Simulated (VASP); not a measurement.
**Input and output of a VASP LDA single-point calculation on LaScN₂ (distorted ordered alloy on wurtzite lattice)**

INCAR

```
ENCUT = 520
ISMEAR = -1
LASPH = .TRUE.
SIGMA = 0.02
NBANDS = 24
NELM = 120
GGA = CA
IBRION = -1
PREC = Accurate
ISIF = 2
LREAL = .FALSE.
NSW = 0
LWAVE = .FALSE.
EDIFF = 1E-7
LCHARG = .FALSE.
```

KPOINTS

```
KPOINTS created by Atomic Simulation Environment
0
Gamma
6 6 4
0 0 0
```

POSCAR

```
Sc La N
 1.0000000000000000
     3.7416999999999998    0.0217000000000000    0.0157000000000000
    -1.8521000000000001    3.3214000000000001   -0.0328000000000000
     0.0235000000000000   -0.0432000000000000    5.9282000000000004
 Sc  La  N
   1   1   2
Cartesian
  0.0435663599999998  2.2066232600000002  0.0073212200000000
  1.9390584799999997  1.1536229000000000  2.6723896200000001
  0.0432744200000000  2.2175668599999998  1.9740738200000001
  1.8947580600000000  0.9976306500000000  5.4706909499999998
```

VASP ran with the recommended LDA PAW datasets (32 valence electrons in the cell).

Command

```
mpirun -np 1 vasp_std
```

OSZICAR

```
N       E                     dE             d eps       ncg     rms          rms(c)
DAV:   1     0.404702573632E+03    0.40470E+03   -0.13404E+04  3760   0.188E+03
DAV:   2     0.342480566294E+02   -0.37045E+03   -0.34270E+03  4904   0.433E+02
DAV:   3    -0.392144423168E+02   -0.73462E+02   -0.67797E+02  6432   0.195E+02
DAV:   4    -0.449510684976E+02   -0.57366E+01   -0.56666E+01  6368   0.479E+01
DAV:   5    -0.452887341814E+02   -0.33767E+00   -0.33725E+00  5632   0.113E+01    0.185E+01
DAV:   6    -0.369855486642E+02    0.83032E+01   -0.78311E+01  6208   0.533E+01    0.894E+00
DAV:   7    -0.362737480970E+02    0.71180E+00   -0.78483E+00  6672   0.225E+01    0.478E+00
DAV:   8    -0.361576971500E+02    0.11605E+00   -0.79998E-01  6712   0.670E+00    0.203E+00
DAV:   9    -0.361187181570E+02    0.38979E-01   -0.10169E-01  4656   0.226E+00    0.454E-01
DAV:  10    -0.361191286128E+02   -0.41046E-03   -0.40285E-02  7072   0.166E+00    0.283E-01
DAV:  11    -0.361190560368E+02    0.72576E-04   -0.10870E-02  6160   0.610E-01    0.132E-01
DAV:  12    -0.361188807062E+02    0.17533E-03   -0.31602E-03  6576   0.331E-01    0.626E-02
DAV:  13    -0.361188682822E+02    0.12424E-04   -0.37750E-04  6312   0.111E-01    0.121E-02
DAV:  14    -0.361188697074E+02   -0.14252E-05   -0.55490E-05  6760   0.586E-02    0.960E-03
DAV:  15    -0.361188686414E+02    0.10660E-05   -0.59239E-06  5856   0.235E-02    0.486E-03
DAV:  16    -0.361188684911E+02    0.15029E-06   -0.15545E-06  4912   0.727E-03    0.192E-03
DAV:  17    -0.361188684726E+02    0.18489E-07   -0.39436E-07  4424   0.665E-03
   1 F= -.36118868E+02 E0= -.36118868E+02  d E =-.379345E-13
```

From OUTCAR

```
k-points           NKPTS =     76   k-points in BZ     NKDIM =     76   number of bands    NBANDS=     24

   NELECT =      32.0000    total number of electrons

   dimension x,y,z NGX =    28 NGY =   28 NGZ =   48
   dimension x,y,z NGXF=    56 NGYF=   56 NGZF=   96

  energy-cutoff  :      520.00
  volume of cell :       73.91
      direct lattice vectors                 reciprocal lattice vectors
     3.741700000  0.021700000  0.015700000     0.266396571  0.148549996  0.000026490
    -1.852100000  3.321400000 -0.032800000    -0.001749775  0.300123805  0.002194000
     0.023500000 -0.043200000  5.928200000    -0.000715195  0.001267134  0.168697336

 k-points in reciprocal lattice and weights: KPOINTS created by Atomic Simulation Env
   0.00000000  0.00000000  0.00000000       0.007
   0.16666667  0.00000000 -0.00000000       0.014
   0.33333333  0.00000000 -0.00000000       0.014
   0.50000000 -0.00000000 -0.00000000       0.007
  -0.00000000  0.16666667  0.00000000       0.014
   0.16666667  0.16666667 -0.00000000       0.014
   0.33333333  0.16666667 -0.00000000       0.014
   0.50000000  0.16666667 -0.00000000       0.014
   ...

 E-fermi :   4.8780

 k-point     1 :       0.0000    0.0000    0.0000
  band No.  band energies     occupation
      1     -42.5356      2.00000
      2     -26.3152      2.00000
      3     -21.7472      2.00000
      4     -21.4708      2.00000
      5     -21.4399      2.00000
      6     -10.5748      2.00000
      7      -9.8569      2.00000
      8      -9.7901      2.00000
      9      -7.1141      2.00000
     10      -6.5727      2.00000
     11       1.7608      2.00000
     12       1.9365      2.00000
     13       2.2466      2.00000
     14       3.4624      2.00000
     15       3.5626      2.00000
     16       3.7526      2.00000
     17       6.0831      0.00000
     18       7.7389      0.00000
     19       7.7640      0.00000
     20       7.8891      0.00000
     21       8.5269      0.00000
     22       8.5485      0.00000
     23       8.6212      0.00000
     24       8.7159      0.00000

 k-point     2 :       0.1667    0.0000   -0.0000
  band No.  band energies     occupation
      1     -42.5337      2.00000
      2     -26.2703      2.00000
      3     -21.7449      2.00000
      4     -21.4984      2.00000
      5     -21.4461      2.00000
      6     -10.9195      2.00000
      7     -10.1566      2.00000
      8      -9.8847      2.00000
      9      -6.7528      2.00000
     10      -6.2666      2.00000
     11       1.7772      2.00000
     12       2.1496      2.00000
     13       2.3727      2.00000
     14       3.3015      2.00000
     15       3.6576      2.00000
     16       3.8322      2.00000
     17       6.6822      0.00000
     18       7.0137      0.00000
     19       7.7319      0.00000
     20       8.0692      0.00000
     21       8.5140      0.00000
     22       8.5514      0.00000
     23       8.6684      0.00000
     24       8.6858      0.00000

 k-point     3 :       0.3333    0.0000   -0.0000
  band No.  band energies     occupation
      1     -42.5298      2.00000
      2     -26.1781      2.00000
      3     -21.7405      2.00000
      4     -21.5531      2.00000
      5     -21.4581      2.00000
      6     -11.8127      2.00000
      7     -10.1121      2.00000
      8     -10.0595      2.00000
      9      -6.4552      2.00000
     10      -5.8006      2.00000
     11       1.7241      2.00000
     12       2.6970      2.00000
     13       2.8369      2.00000
     14       3.2497      2.00000
     15       3.9737      2.00000
     16       4.0509      2.00000
     17       6.3110      0.00000
     18       7.2646      0.00000
     19       7.7953      0.00000
     20       8.0487      0.00000
     21       8.5149      0.00000
     22       8.5556      0.00000
     23       8.6405      0.00000
     24       8.7075      0.00000

 k-point     4 :       0.5000   -0.0000   -0.0000
  band No.  band energies     occupation
      1     -42.5279      2.00000
      2     -26.1307      2.00000
      3     -21.7383      2.00000
      4     -21.5802      2.00000
      5     -21.4640      2.00000
      6     -12.1987      2.00000
      7     -10.1599      2.00000
      8     -10.0301      2.00000
      9      -6.3362      2.00000
     10      -5.6948      2.00000
     11       1.6781      2.00000
     12       2.7845      2.00000
     13       3.1236      2.00000
     14       3.5645      2.00000
     15       4.1614      2.00000
     16       4.1980      2.00000
     17       6.5642      0.00000
     18       7.1475      0.00000
     19       7.8408      0.00000
     20       7.9605      0.00000
     21       8.4145      0.00000
     22       8.5517      0.00000
     23       8.6346      0.00000
     24       8.6971      0.00000

 k-point     5 :      -0.0000    0.1667    0.0000
  band No.  band energies     occupation
      1     -42.5338      2.00000
      2     -26.2752      2.00000
      3     -21.7450      2.00000
      4     -21.4803      2.00000
      5     -21.4640      2.00000
      6     -10.8504      2.00000
      7     -10.1310      2.00000
      8      -9.9206      2.00000
      9      -6.7670      2.00000
     10      -6.2993      2.00000
     11       1.6834      2.00000
     12       2.2305      2.00000
     13       2.3883      2.00000
     14       3.2618      2.00000
     15       3.7335      2.00000
     16       3.8185      2.00000
     17       6.6558      0.00000
     18       7.0206      0.00000
     19       7.8035      0.00000
     20       8.0545      0.00000
     21       8.5064      0.00000
     22       8.5526      0.00000
     23       8.6678      0.00000
     24       8.6884      0.00000

 k-point     6 :       0.1667    0.1667   -0.0000
  band No.  band energies     occupation
      1     -42.5311      2.00000
      2     -26.2097      2.00000
      3     -21.7419      2.00000
      4     -21.5224      2.00000
      5     -21.4707      2.00000
      6     -11.4664      2.00000
      7     -10.1672      2.00000
      8     -10.1138      2.00000
      9      -6.5119      2.00000
     10      -5.8432      2.00000
     11       1.9609      2.00000
     12       2.2245      2.00000
     13       2.8039      2.00000
     14       3.1955      2.00000
     15       3.7960      2.00000
     16       4.0647      2.00000
     17       6.6223      0.00000
     18       7.0417      0.00000
     19       7.6028      0.00000
     20       8.2171      0.00000
     21       8.4681      0.00000
     22       8.5242      0.00000
     23       8.6560      0.00000
     24       8.7149      0.00000

 k-point     7 :       0.3333    0.1667   -0.0000
  band No.  band energies     occupation
      1     -42.5280      2.00000
      2     -26.1361      2.00000
      3     -21.7383      2.00000
      4     -21.5634      2.00000
      5     -21.4811      2.00000
      6     -12.0300      2.00000
      7     -10.4126      2.00000
      8     -10.0284      2.00000
      9      -6.3274      2.00000
     10      -5.5310      2.00000
     11       2.0442      2.00000
     12       2.8423      2.00000
     13       2.9296      2.00000
     14       3.3496      2.00000
     15       3.9595      2.00000
     16       4.2034      2.00000
     17       6.5562      0.00000
     18       7.0858      0.00000
     19       7.6692      0.00000
     20       8.0974      0.00000
     21       8.3435      0.00000
     22       8.4499      0.00000
     23       8.6521      0.00000
     24       8.7325      0.00000

 k-point     8 :       0.5000    0.1667   -0.0000
  band No.  band energies     occupation
      1     -42.5277      2.00000
      2     -26.1296      2.00000
      3     -21.7380      2.00000
      4     -21.5706      2.00000
      5     -21.4766      2.00000
      6     -12.0880      2.00000
      7     -10.3720      2.00000
      8     -10.0239      2.00000
      9      -6.3255      2.00000
     10      -5.5663      2.00000
     11       2.0227      2.00000
     12       2.7656      2.00000
     13       2.9886      2.00000
     14       3.3623      2.00000
     15       3.9589      2.00000
     16       4.1885      2.00000
     17       6.5346      0.00000
     18       7.1708      0.00000
     19       7.6850      0.00000
     20       8.1116      0.00000
     21       8.3855      0.00000
     22       8.4470      0.00000
     23       8.6660      0.00000
     24       8.7281      0.00000

 ...

  Total       -0.8130004     -2.6135388     -1.9123697      0.0764608     -0.4443574     -0.4067862
  in kB      -17.6245159    -56.6572372    -41.4570406      1.6575455     -9.6329395     -8.8184589
  external PRESSURE =     -38.5795979 kB  Pullay stress =       0.0000000 kB

 POSITION                                       TOTAL-FORCE (eV/Angst)
 -----------------------------------------------------------------------------------
      0.04357      2.20662      0.00732        -0.106665     -0.151083     -2.193375
      1.93906      1.15362      2.67239        -0.293826     -0.639367      1.177046
      0.04327      2.21757      1.97407         0.207133      0.448041      0.729594
      1.89476      0.99763      5.47069         0.193357      0.342409      0.286735
 -----------------------------------------------------------------------------------
    total drift:                               -0.000119     -0.000007     -0.000145

  FREE ENERGIE OF THE ION-ELECTRON SYSTEM (eV)
  ---------------------------------------------------
  free  energy   TOTEN  =       -36.1188684726 eV

  energy  without entropy=      -36.1188684726  energy(sigma->0) =      -36.11886847
```

| Quantity | Value |
| --- | --- |
| gap between bands v and c on the k mesh | 1.73 eV |
| least direct gap on the k mesh | 2.12 eV |
| pressure | -3.9 GPa |
| largest force | 2.20 eV/Å |

Band v is the last that the valence electrons fill when counted band by band, and c is the next.

The run took about 67 s on one core of a shared host (Intel Xeon 6975P-C) and held 0.28 GiB at most.
